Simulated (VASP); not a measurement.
# CaCoS3 (Pm-3m) in VASP: notebook

Runs on CaCoS3. Level: PBEsol+U. Tasks: single point.

Everything below comes from runs of VASP 6.6.1. Logs are shortened: lines on timing, memory, paths and dates and some standing lists are left out, and cuts for length are marked.

### 1 The cell of the first run

The structure is cubic, space group Pm-3m (No. 221). The conventional cell has a = 3.425 Å, b = 3.425 Å, c = 3.425 Å, α = 90.00°, β = 90.00°, γ = 90.00°. Ca (site symmetry m-3m) has 12 S at 2.42 Å and 8 Co at 2.97 Å within 3.2 Å. Co (site symmetry m-3m) has 6 S at 1.71 Å within 2.3 Å. Within 2.3 Å of S (site symmetry 4/mmm) lie 2 Co at 1.71 Å.

### 2 Single point, PBEsol+U

INCAR

```
SYSTEM = CaCoS3
PREC = Accurate
ENCUT = 520
EDIFF = 1E-7
ISMEAR = -1
SIGMA = 0.05
LREAL = .FALSE.
LASPH = .TRUE.
NELM = 150
ALGO = Normal
ISIF = 2
LWAVE = .FALSE.
LCHARG = .TRUE.
LMAXMIX = 4
LDAU = .TRUE.
LDAUTYPE = 2
LDAUL = -1 2 -1
LDAUU = 0 1.75 0
LDAUJ = 0 0 0
LDAUPRINT = 1
GGA = PS
LELF = .TRUE.
LVHAR = .TRUE.
NBANDS = 26
```

KPOINTS

```
regular mesh
0
G
  11 11 11
  0 0 0
```

POSCAR

```
CaCoS3
1.0
    3.4253720400      0.0000000000      0.0000000000
    0.0000000000      3.4253720400      0.0000000000
    0.0000000000      0.0000000000      3.4253720400
Ca Co S
1 1 3
Direct
    0.0000000000      0.0000000000      0.0000000000
    0.5000000000      0.5000000000      0.5000000000
    0.0000000000      0.5000000000      0.5000000000
    0.5000000000      0.0000000000      0.5000000000
    0.5000000000      0.5000000000      0.0000000000
```

Potentials or basis: VASP PAW PBE potentials, release 64 (Ca_sv, Co, S).

Launch:

```bash
$ cat potpaw_PBE.64/Ca_sv/POTCAR potpaw_PBE.64/Co/POTCAR potpaw_PBE.64/S/POTCAR > POTCAR
$ mpirun -np 1 vasp_std > vasp.out
```

OUTCAR:

```text
SYSTEM = CaCoS3
   PREC = Accurate
   ENCUT = 520
   EDIFF = 1E-7
   ISMEAR = -1
   LREAL = .FALSE.
   LASPH = .TRUE.
   NELM = 150
   ISIF = 2
   GGA = PS

 ion  position               nearest neighbor table
   1  0.000  0.000  0.000-   3 2.42   4 2.42   5 2.42   3 2.42   4 2.42   3 2.42   5 2.42   3 2.42
                             4 2.42   5 2.42   4 2.42   5 2.42   2 2.97   2 2.97   2 2.97   2 2.97
   2  0.500  0.500  0.500-   3 1.71   4 1.71   5 1.71   5 1.71   4 1.71   3 1.71   1 2.97   1 2.97
                             1 2.97   1 2.97   1 2.97   1 2.97   1 2.97   1 2.97
   3  0.000  0.500  0.500-   2 1.71   2 1.71   4 2.42   5 2.42   1 2.42   5 2.42   1 2.42   4 2.42
                             1 2.42   1 2.42   4 2.42   5 2.42   5 2.42   4 2.42
   4  0.500  0.000  0.500-   2 1.71   2 1.71   3 2.42   5 2.42   1 2.42   5 2.42   1 2.42   3 2.42
                             5 2.42   5 2.42   1 2.42   3 2.42   1 2.42   3 2.42
   5  0.500  0.500  0.000-   2 1.71   2 1.71   3 2.42   4 2.42   1 2.42   3 2.42   4 2.42   1 2.42
                             4 2.42   4 2.42   1 2.42   3 2.42   3 2.42   1 2.42

  LATTYP: Found a simple cubic cell.
 ALAT       =     3.4253720400

  Lattice vectors:

 A1 = (   3.4253720400,   0.0000000000,   0.0000000000)
 A2 = (   0.0000000000,   3.4253720400,   0.0000000000)
 A3 = (   0.0000000000,   0.0000000000,   3.4253720400)

Analysis of symmetry for initial positions (statically):
=====================================================================
 Subroutine PRICEL returns:
 Original cell was already a primitive cell.

 Routine SETGRP: Setting up the symmetry group for a
 simple cubic supercell.

 Subroutine GETGRP returns: Found 48 space group operations
 (whereof 48 operations were pure point group operations)
 out of a pool of 48 trial point group operations.

The static configuration has the point symmetry O_h .

Analysis of symmetry for dynamics (positions and initial velocities):
=====================================================================
 Subroutine PRICEL returns:
 Original cell was already a primitive cell.

 Routine SETGRP: Setting up the symmetry group for a
 simple cubic supercell.

 Subroutine GETGRP returns: Found 48 space group operations
 (whereof 48 operations were pure point group operations)
 out of a pool of 48 trial point group operations.

The dynamic configuration has the point symmetry O_h .

 Subroutine INISYM returns: Found 48 space group operations
 (whereof 48 operations are pure point group operations),
 and found     1 'primitive' translations

----------------------------------------------------------------------------------------

                                     Primitive cell

  volume of cell :      40.1905

  direct lattice vectors                    reciprocal lattice vectors
     3.425372040  0.000000000  0.000000000     0.291939091  0.000000000  0.000000000
     0.000000000  3.425372040  0.000000000     0.000000000  0.291939091  0.000000000
     0.000000000  0.000000000  3.425372040     0.000000000  0.000000000  0.291939091

  length of vectors
     3.425372040  3.425372040  3.425372040     0.291939091  0.291939091  0.291939091

  position of ions in fractional coordinates (direct lattice)
     0.000000000  0.000000000  0.000000000
     0.500000000  0.500000000  0.500000000
     0.000000000  0.500000000  0.500000000
     0.500000000  0.000000000  0.500000000
     0.500000000  0.500000000  0.000000000

  ion indices of the primitive-cell ions
   primitive index   ion index
                 1           1
                 2           2
                 3           3
                 4           4
                 5           5

----------------------------------------------------------------------------------------

 KPOINTS: regular mesh
[... 61 lines left out ...]
   ICHARG =      2    charge: 1-file 2-atom 10-const
   ISPIN  =      1    spin polarized calculation?
   LNONCOLLINEAR =      F non collinear calculations
   LSORBIT =      F    spin-orbit coupling
   LASPH  =      T    aspherical Exc in radial PAW
   ENCUT  =  520.0 eV  38.22 Ry    6.18 a.u.   6.37  6.37  6.37*2*pi/ulx,y,z
   NELM   =    150;   NELMIN=  2; NELMDL= -5     # of ELM steps
   EDIFF  = 0.1E-06   stopping-criterion for ELM
   LREAL  =      F    real-space projection
   EDIFFG = 0.1E-05   stopping-criterion for IOM
   NSW    =      0    number of steps for IOM
   IBRION =     -1    ionic relax: 0-MD 1-quasi-New 2-CG
   NFREE  =      0    steps in history (QN), initial steepest desc. (CG)
   ISIF   =      2    stress and relaxation
   ISYM   =      2    0-nonsym 1-usesym 2-fastsym
   POTIM  = 0.5000    time-step for ionic-motion
   TEBEG  =    0.0;   TEEND  =   0.0 temperature during run
   PSTRESS=    0.0 pullay stress
   NELECT =      37.0000    total number of electrons
   NUPDOWN=      -1.0000    fix difference up-down
   EMIN   =  10.00;   EMAX   =-10.00  energy-range for DOS
   EFERMI =   0.00;   METHOD = LEGACY
   ISMEAR =    -1;   SIGMA  =   0.05  broadening in eV -4-tet -1-fermi 0-gaus
   EFERMI_NEDOS =   21; number of points for ismear=-14 and -15
   IALGO  =     38    algorithm
   IMIX   =      4    mixing-type and parameters
     AMIX     =   0.40;   BMIX     =  1.00
     AMIX_MAG =   1.60;   BMIX_MAG =  1.00
  volume/ion in A,a.u.               =       8.04        54.24
  Fermi-wavevector in a.u.,A,eV,Ry     =   1.592579  3.009538 34.508564  2.536308
  Thomas-Fermi vector in A             =   2.690942
   LORBIT       =      0    0 simple, 1 ext, 2 COOP (PROOUT), +10 PAW based schemes
 LDA+U is selected, type is set to LDAUTYPE =  2
   angular momentum for each species LDAUL =    -1    2   -1
   U (eV)           for each species LDAUU =   0.0  1.8  0.0
   J (eV)           for each species LDAUJ =   0.0  0.0  0.0
   GGA     = PS    functional components
   LHFCALC =     F    Hartree Fock is set to
   AEXX    =    0.0000 exact exchange contribution
   IVDW    =     0    specifies the selected vdW correction
   LEPSILON=     F    determine dielectric tensor
   LRPA    =     F    only Hartree local field effects (RPA)
 non-spin polarized calculation
  energy-cutoff  :      520.00
  volume of cell :       40.19
 maximum number of plane-waves:      1092
 NGX is ok and might be reduce to    28
   NGX = 13   NGY = 13   NGZ = 13

atom =   2  type =  2  l = 2

 onsite density matrix

spin component  1

  0.9851  0.0000  0.0000 -0.0000  0.0000
  0.0000  0.9851  0.0000  0.0000  0.0000
  0.0000  0.0000  0.9792 -0.0000  0.0000
 -0.0000  0.0000 -0.0000  0.9851  0.0000
  0.0000  0.0000  0.0000  0.0000  0.9792

spin component  2

  0.9851  0.0000  0.0000 -0.0000  0.0000
  0.0000  0.9851  0.0000  0.0000  0.0000
  0.0000  0.0000  0.9792 -0.0000  0.0000
 -0.0000  0.0000 -0.0000  0.9851  0.0000
  0.0000  0.0000  0.0000  0.0000  0.9792

 occupancies and eigenvectors

  o =  0.9792  v =  0.0000  0.0000 -1.0000 -0.0000  0.0012  0.0000  0.0000  0.0000  0.0000  0.0000      0.0000  0.0000  0.0000  0.0000  0.0000  0.0000  0.0000  0.0000  0.0000  0.0000
  o =  0.9792  v =  0.0000  0.0000  0.0000  0.0000  0.0000  0.0000  0.0000 -1.0000 -0.0000  0.0012      0.0000  0.0000  0.0000  0.0000  0.0000  0.0000  0.0000  0.0000  0.0000  0.0000
  o =  0.9792  v =  0.0000 -0.0000  0.0012 -0.0000  1.0000  0.0000  0.0000  0.0000  0.0000  0.0000      0.0000  0.0000  0.0000  0.0000  0.0000  0.0000  0.0000  0.0000  0.0000  0.0000
  o =  0.9792  v =  0.0000  0.0000  0.0000  0.0000  0.0000  0.0000 -0.0000  0.0012 -0.0000  1.0000      0.0000  0.0000  0.0000  0.0000  0.0000  0.0000  0.0000  0.0000  0.0000  0.0000
  o =  0.9851  v =  0.0000  0.0000  0.0000  0.0000  0.0000  1.0000  0.0000  0.0000  0.0000  0.0000      0.0000  0.0000  0.0000  0.0000  0.0000  0.0000  0.0000  0.0000  0.0000  0.0000
  o =  0.9851  v =  1.0000  0.0000  0.0000  0.0000  0.0000  0.0000  0.0000  0.0000  0.0000  0.0000      0.0000  0.0000  0.0000  0.0000  0.0000  0.0000  0.0000  0.0000  0.0000  0.0000
  o =  0.9851  v =  0.0000  0.9991  0.0000  0.0427  0.0000  0.0000  0.0000  0.0000  0.0000  0.0000      0.0000  0.0000  0.0000  0.0000  0.0000  0.0000  0.0000  0.0000  0.0000  0.0000
  o =  0.9851  v =  0.0000  0.0000  0.0000  0.0000  0.0000  0.0000  0.9991  0.0000  0.0427  0.0000      0.0000  0.0000  0.0000  0.0000  0.0000  0.0000  0.0000  0.0000  0.0000  0.0000
  o =  0.9851  v =  0.0000  0.0000  0.0000  0.0000  0.0000  0.0000 -0.0427 -0.0000  0.9991  0.0000      0.0000  0.0000  0.0000  0.0000  0.0000  0.0000  0.0000  0.0000  0.0000  0.0000
  o =  0.9851  v =  0.0000 -0.0427 -0.0000  0.9991  0.0000  0.0000  0.0000  0.0000  0.0000  0.0000      0.0000  0.0000  0.0000  0.0000  0.0000  0.0000  0.0000  0.0000  0.0000  0.0000

 number of electron      37.0000013 magnetization

 Free energy of the ion-electron system (eV)
  ---------------------------------------------------
  ext. energy  EPLUGINS =         0.00000000
  ---------------------------------------------------
  free energy    TOTEN  =         3.06366867 eV

  energy without entropy =        3.08181947  energy(sigma->0) =        3.07274407

 E-fermi :  18.1735     XC(G=0): -14.7647

 val. band max:       18.1576060123   @ k =   0.4545   0.4545   0.2727
 cond. band min:      18.1750873995   @ k =   0.4545   0.4545   0.2727
 fundamental gap:      0.0174813871
 Fermi energy:        18.1735040132

 k-point     1 :       0.0000    0.0000    0.0000
  band No.  band energies     occupation
      1     -21.4341      2.00000
      2      -3.5808      2.00000
      3      -3.1109      2.00000
      4      -3.1109      2.00000
      5      -3.1109      2.00000
      6       1.9585      2.00000
[... 685 lines left out ...]
     25      23.2298      0.00000
     26      25.1882      0.00000

 [... further k-points ...]

------------------------ aborting loop because EDIFF is reached ----------------------------------------

  FORCE on cell =-STRESS in cart. coord.  units (eV):
  Direction    XX          YY          ZZ          XY          YZ          ZX
  --------------------------------------------------------------------------------------
  -------------------------------------------------------------------------------------
  Total       92.0672912     92.0672912     92.0672912      0.0000000      0.0000000     -0.0000000
  in kB     3670.2251146   3670.2251146   3670.2251146      0.0000000      0.0000000     -0.0000000
  external PRESSURE =    3670.2251146 kB  Pullay stress =       0.0000000 kB

 VOLUME and BASIS-vectors are now :
 -----------------------------------------------------------------------------
  energy-cutoff  :      520.00
  volume of cell :       40.19
      direct lattice vectors                 reciprocal lattice vectors
     3.425372040  0.000000000  0.000000000     0.291939091  0.000000000  0.000000000
     0.000000000  3.425372040  0.000000000     0.000000000  0.291939091  0.000000000
     0.000000000  0.000000000  3.425372040     0.000000000  0.000000000  0.291939091

 POSITION                                       TOTAL-FORCE (eV/Angst)
 -----------------------------------------------------------------------------------
      0.00000      0.00000      0.00000         0.000000      0.000000      0.000000
      1.71269      1.71269      1.71269         0.000000      0.000000      0.000000
      0.00000      1.71269      1.71269         0.000000      0.000000      0.000000
      1.71269      0.00000      1.71269         0.000000      0.000000      0.000000
      1.71269      1.71269      0.00000         0.000000      0.000000      0.000000
 -----------------------------------------------------------------------------------
    total drift:                                0.000000      0.000000      0.000000

  FREE ENERGIE OF THE ION-ELECTRON SYSTEM (eV)
  ---------------------------------------------------
  free  energy   TOTEN  =         3.0636686732 eV

  energy  without entropy=        3.0818194655  energy(sigma->0) =        3.07274407
```

Run time: 1.7 min. Hardware: 1 thread of Intel Xeon Platinum 8488C (Sapphire Rapids), shared host; peak memory 0.2 GiB.

Results:

```yaml
Free_energy: 3.0637 eV
Pressure: 367.0 GPa
Band_gap_on_the_k_mesh: zero (an odd number of electrons rules out a gap without spin polarisation)
```

Eigenvalues of the final occupation matrices:
| site | spin | trace | eigenvalues |
| --- | --- | --- | --- |
| site 2 d | 1 | 4.91 | 0.98 0.98 0.99 0.99 0.99 |
| site 2 d | 2 | 4.91 | 0.98 0.98 0.99 0.99 0.99 |

Caveat: the cell stands under pressure; the PAW data sets were made with another functional, which shifts forces and pressure a little; the run has no spin polarisation; U without spin polarisation on a metal has little footing.

### 3 Single point, PBEsol+U

This run uses another cell than the first one, of 11.48 Å³/atom.

INCAR

```
PREC = Accurate ; ENCUT = 520
EDIFF = 1E-7 ; ISMEAR = -1
SIGMA = 0.05 ; LREAL = False
LASPH = True ; NELM = 150
ALGO = Normal ; ISIF = 2
LWAVE = False ; LCHARG = True
LMAXMIX = 4 ; LDAU = True
LDAUTYPE = 2 ; LDAUL = -1 2 -1
LDAUU = 0 1.75 0 ; LDAUJ = 0 0 0
LDAUPRINT = 1 ; GGA = PS
LELF = True ; LVHAR = True
NBANDS = 26
```

KPOINTS

```
regular mesh
0
Gamma
  11 11 11
```

POSCAR: that of step 2 with these lines changed.

```diff
@@ -2,5 +2,5 @@
 1.0
-    3.4253720400      0.0000000000      0.0000000000
-    0.0000000000      3.4253720400      0.0000000000
-    0.0000000000      0.0000000000      3.4253720400
+    3.8578180000      0.0000000000      0.0000000000
+    0.0000000000      3.8578180000      0.0000000000
+    0.0000000000      0.0000000000      3.8578180000
 Ca Co S
```

Potentials or basis: VASP PAW PBE potentials, release 64 (Ca_sv, Co, S).

Launch:

```bash
$ cat potpaw_PBE.64/Ca_sv/POTCAR potpaw_PBE.64/Co/POTCAR potpaw_PBE.64/S/POTCAR > POTCAR
$ mpirun -np 1 vasp_std > vasp.out
```

It took 98 s on 1 thread of Intel Xeon Platinum 8488C (Sapphire Rapids), shared host; peak memory 0.23 GiB.

It converged, with:

```yaml
Free_energy: -18.4569 eV
Pressure: 95.4 GPa
Band_gap_on_the_k_mesh: zero (an odd number of electrons rules out a gap without spin polarisation)
```

Levels at points of the mesh, in eV from the Fermi level:
| k point | band 16 | band 17 | band 18 | band 19 | band 20 | band 21 |
| --- | --- | --- | --- | --- | --- | --- |
| (0.00, 0.00, 0.00) | -1.97 | -1.77 | -1.77 | 0.58 | 0.58 | 0.58 |

Eigenvalues of the final occupation matrices:
| site | spin | trace | eigenvalues |
| --- | --- | --- | --- |
| site 2 d | 1 | 4.24 | 0.75 0.75 0.91 0.91 0.91 |
| site 2 d | 2 | 4.24 | 0.75 0.75 0.91 0.91 0.91 |

Caveat: the cell stands under pressure; the PAW data sets were made with another functional, which shifts forces and pressure a little; the run has no spin polarisation; U without spin polarisation on a metal has little footing. Spin polarisation is off, so any magnetic state and its effect on volume and gap are missing.
